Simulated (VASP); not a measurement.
# Ba2H3NO6: formation energy of interstitial F, part 2 of 8

Aim: the formation energy and local structure of interstitial F in Ba2H3NO6. The start is a cell from a database of measured crystal structures.

VASP 6.6.1, plane waves and PAW; the level of theory is named at each step.

So far. Step 2 (Relaxing the host crystal): The run ended after 29 ionic steps, 3.110 eV below its first step, once forces and stress met EDIFFG = -0.03. The relaxed cell has a = 7.072, c = 3.840 Å (conventional setting).

## (3) Relax the host again, on a new basis

Level of this step: PBE; plane waves and PAW (Ba_sv, O, N, H) (VASP).

The volume changed by more than 5 %, so the plane waves of the start no longer fit; a second relaxation removes that error.

Contents of INCAR:

```
SYSTEM = Ba2H3NO6
PREC = Normal
ENCUT = 520
EDIFF = 1E-05
NELM = 120
ISMEAR = 0
SIGMA = 0.05
LREAL = Auto
ALGO = Fast
GGA = PE
NBANDS = 44
LORBIT = 11
LWAVE = .FALSE.
LCHARG = .FALSE.
KPAR = 4
IBRION = 2
NSW = 30
ISIF = 3
EDIFFG = -0.03
POTIM = 0.4
```

Contents of POSCAR:

```
Ba2H3NO6
1.0
    7.0720693594      0.0000000000      0.0000000000
   -3.5360346797      6.1245917225      0.0000000000
    0.0000000000      0.0000000000      3.8399582839
Ba O N H
2 6 1 3
Direct
    0.6666666667      0.3333333333      0.0000000000
    0.3333333333      0.6666666667      0.0000000000
    0.0000000000      0.4518617450      0.5000000000
    0.5481382550      0.5481382550      0.5000000000
    0.4518617450      0.0000000000      0.5000000000
    0.8205211143      0.0000000000      0.0000000000
    0.0000000000      0.8205211143      0.0000000000
    0.1794788857      0.1794788857      0.0000000000
    0.0000000000      0.0000000000      0.0000000000
    1.0000000000      0.3137930487      0.5000000000
    0.6862069513      0.6862069513      0.5000000000
    0.3137930487      0.0000000000      0.5000000000
```

Contents of KPOINTS:

```
Automatic mesh
0
Gamma
3 3 4
0 0 0
```

Potentials, in the order of the species: Ba_sv, O, N and H (PBE family, release 64).

Command:

```sh
$ mpirun -np 4 vasp_std
```

What it wrote:

```text
[... set-up lines as in an earlier step ...]
 entering main loop
       N       E                     dE             d eps       ncg     rms          rms(c)
DAV:   1     0.420825336668E+03    0.42083E+03   -0.32314E+04   792   0.134E+03
DAV:   2    -0.497043375650E+02   -0.47053E+03   -0.44681E+03  1084   0.296E+02
DAV:   3    -0.792544653888E+02   -0.29550E+02   -0.29326E+02   972   0.806E+01
DAV:   4    -0.799812189120E+02   -0.72675E+00   -0.72565E+00  1252   0.107E+01
DAV:   5    -0.799874260727E+02   -0.62072E-02   -0.62059E-02   952   0.101E+00    0.191E+01
RMM:   6    -0.706844478994E+02    0.93030E+01   -0.35922E+01   792   0.224E+01    0.755E+00
RMM:   7    -0.706744369403E+02    0.10011E-01   -0.33723E+00   818   0.727E+00    0.505E+00
RMM:   8    -0.705075007898E+02    0.16694E+00   -0.90088E-01   819   0.491E+00    0.117E+00
RMM:   9    -0.704990020847E+02    0.84987E-02   -0.28828E-01   874   0.182E+00    0.508E-01
RMM:  10    -0.705028562699E+02   -0.38542E-02   -0.52666E-02   897   0.887E-01    0.178E-01
RMM:  11    -0.705045988312E+02   -0.17426E-02   -0.18318E-02   924   0.461E-01    0.118E-01
RMM:  12    -0.705049486351E+02   -0.34980E-03   -0.56059E-03   985   0.218E-01    0.498E-02
RMM:  13    -0.705051678796E+02   -0.21924E-03   -0.19970E-03   960   0.126E-01    0.414E-02
RMM:  14    -0.705052080816E+02   -0.40202E-04   -0.85799E-04   886   0.771E-02    0.114E-02
RMM:  15    -0.705052491295E+02   -0.41048E-04   -0.41438E-04   736   0.409E-02    0.640E-03
RMM:  16    -0.705052645166E+02   -0.15387E-04   -0.14107E-04   663   0.261E-02    0.524E-03
RMM:  17    -0.705052718921E+02   -0.73755E-05   -0.74096E-05   626   0.167E-02
   1 F= -.70505272E+02 E0= -.70505272E+02  d E =-.705053E+02
 curvature:   0.00 expect dE= 0.000E+00 dE for cont linesearch  0.000E+00
 trial: gam= 0.00000 g(F)=  0.112E-03 g(S)=  0.456E-03 ort = 0.000E+00 (trialstep = 0.100E+01)
 search vector abs. value=  0.568E-03
 reached required accuracy - stopping structural energy minimisation
```

Wall time 15 s (4 MPI ranks of Intel Xeon Platinum 8259CL at 2.50GHz (Skylake/Cascade Lake), shared host); peak memory 0.85 GiB; 60 s of CPU time.

OUTCAR, selected parts (step 3):

```text
  LATTYP: Found a hexagonal cell.
 ALAT       =     7.0720693594
 C/A-ratio  =     0.5429752013

The static configuration has the point symmetry D_3h.

 Found      9 irreducible k-points:

   ENCUT  =  520.0 eV  38.22 Ry    6.18 a.u.  13.15 13.15  7.14*2*pi/ulx,y,z

   NELECT =      64.0000    total number of electrons

 E-fermi :   0.0524

 k-point     1 :       0.0000    0.0000    0.0000
  band No.  band energies     occupation
    ...
     28      -0.8741      2.00000
     29      -0.7167      2.00000
     30      -0.2868      2.00000
     31      -0.2868      2.00000
     32      -0.1641      2.00000
     33       3.1244      0.00000
     34       4.3802      0.00000
     35       4.8042      0.00000
     36       6.5142      0.00000
     37       6.5145      0.00000
    ...

 k-point     2 :       0.3333    0.0000    0.0000
  band No.  band energies     occupation
    ...
     28      -0.7533      2.00000
     29      -0.7209      2.00000
     30      -0.6116      2.00000
     31      -0.3012      2.00000
     32      -0.2577      2.00000
     33       3.0803      0.00000
     34       5.0450      0.00000
     35       5.2571      0.00000
     36       6.0784      0.00000
     37       6.1996      0.00000
    ...

  Total       -0.0894105     -0.0894105      0.3547460      0.0000000      0.0000000      0.0000000
  in kB       -0.8612893     -0.8612893      3.4172592      0.0000000      0.0000000      0.0000000
  external PRESSURE =       0.5648935 kB  Pullay stress =       0.0000000 kB

  energy-cutoff  :      520.00
  volume of cell :      166.32
      direct lattice vectors                 reciprocal lattice vectors
     7.072069359  0.000000000  0.000000000     0.141401328  0.081638095  0.000000000
    -3.536034680  6.124591722  0.000000000     0.000000000  0.163276190  0.000000000
     0.000000000  0.000000000  3.839958284     0.000000000  0.000000000  0.260419496

 POSITION                                       TOTAL-FORCE (eV/Angst)
 -----------------------------------------------------------------------------------
      3.53603      2.04153      0.00000         0.000000     -0.000000     -0.000000
     -0.00000      4.08306      0.00000         0.000000     -0.000000     -0.000000
     -1.59780      2.76747      1.91998         0.012559     -0.021752     -0.000000
      1.93824      3.35712      1.91998         0.012559      0.021752     -0.000000
      3.19560      0.00000      1.91998        -0.025117     -0.000000      0.000000
      5.80278      0.00000      0.00000         0.016516     -0.000000     -0.000000
     -2.90139      5.02536      0.00000        -0.008258      0.014304     -0.000000
      0.63464      1.09923      0.00000        -0.008258     -0.014304     -0.000000
      0.00000      0.00000      0.00000         0.000000     -0.000000     -0.000000
     -1.10958      1.92185      1.91998         0.003954     -0.006849     -0.000000
      2.42645      4.20274      1.91998         0.003954      0.006849     -0.000000
      2.21917      0.00000      1.91998        -0.007909     -0.000000     -0.000000
 -----------------------------------------------------------------------------------
    total drift:                                0.000153      0.000265      0.000001

  FREE ENERGIE OF THE ION-ELECTRON SYSTEM (eV)
  ---------------------------------------------------
  free  energy   TOTEN  =       -70.5052718921 eV

  energy  without entropy=      -70.5052718921  energy(sigma->0) =      -70.50527189

 total charge
# of ion       s       p       d       tot
------------------------------------------
    1        2.002   5.636   0.241   7.879
    2        2.002   5.636   0.241   7.879
    3        1.559   3.521   0.000   5.080
    4        1.559   3.521   0.000   5.080
    5        1.559   3.521   0.000   5.080
    6        1.586   3.484   0.000   5.070
    7        1.586   3.484   0.000   5.070
    8        1.586   3.484   0.000   5.070
    9        1.211   2.590   0.000   3.801
   10        0.628   0.121   0.000   0.748
   11        0.628   0.121   0.000   0.748
   12        0.628   0.121   0.000   0.748
--------------------------------------------------
tot         16.532  35.240   0.483  52.255

[... 5 parts as in an earlier step ...]

[... 6 further parts left out ...]
```

Little changed from the start: no atom moved by 0.005 Å and no cell edge by 0.1 %.

This step gave:

```
electronic cycles              : 17
free energy (TOTEN)            : -70.5053 eV
Fermi energy                   : 0.0524 eV
least direct gap on the k-mesh : 2.847 eV
```

The start already met the threshold, so nothing moved.

[end of part 2 of 8]

[Lines on the potential files, build, host, timing and source positions are cut from VASP's logs without a mark.]

[Logs are printed without paths, hosts, clocks, repeated set-up lines and the standing remarks that a program may print on its own settings, such as how far it seeks lower states.]

[Hosts, paths, dates, database ids (printed as entryN), source tags and the programs' standing remarks are cut or masked in the printed files.]

[In band tables of VASP the shares of atoms and orbitals are scaled to a sum of 1 inside the atoms' spheres.]

[Runs that stopped without an error message from VASP are left out.]
